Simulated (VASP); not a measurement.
```xyz
12
Lattice="6.7062 0.0000 0.0000 0.0000 2.7378 0.0000 0.0000 0.0000 24.6083" Properties=species:S:1:pos:R:3 pbc="T T T"
Ir     4.4708     0.6844     7.9573
Ir     6.7062     2.0533     8.7477
Ir     2.2354     0.6844     9.5380
Ir     4.4708     2.0533    10.3283
Ir     6.7062     0.6844    11.1187
Ir     2.2354     2.0533    11.9090
Ir     4.4708     0.6844    12.6993
Ir     0.0000     2.0533    13.4897
Ir     2.2354     0.6844    14.2800
Ir     4.4708     2.0533    15.0703
Ir     0.0000     0.6844    15.8607
Ir     2.2354     2.0533    16.6510
```

Calculation: PBE GGA, VASP's PBE PAW potentials (set 64) (plane waves; VASP). Numerical set-up: PREC = Normal, EDIFF = 1E-5, 400 eV cut-off, 4×10×1 Γ-centred mesh, first-order Methfessel-Paxton smearing of 0.10 eV, potentials Ir.

Problem. The ions are relaxed. Which structure does the run end with?

Solution. 
```xyz
12
Lattice="6.7062 0.0000 0.0000 0.0000 2.7378 0.0000 0.0000 0.0000 24.6083" Properties=species:S:1:pos:R:3 pbc="T T T"
Ir     4.5509     0.6844     8.1232
Ir     0.0052     2.0533     8.8246
Ir     2.2240     0.6844     9.4420
Ir     4.4512     2.0533    10.3755
Ir     0.0229     0.6844    11.1511
Ir     2.2470     2.0533    11.8918
Ir     4.4592     0.6844    12.7166
Ir     6.6833     2.0533    13.4572
Ir     2.2550     0.6844    14.2328
Ir     4.4822     2.0533    15.1664
Ir     6.7010     0.6844    15.7837
Ir     2.1553     2.0533    16.4851
```

Problem. How much energy does the relaxation gain?

Solution. The energy (σ→0) changes by -31.0 meV/atom, in 17 ionic steps.

The cell is a thin slab with vacuum, built from Ir (fcc): (211) face.
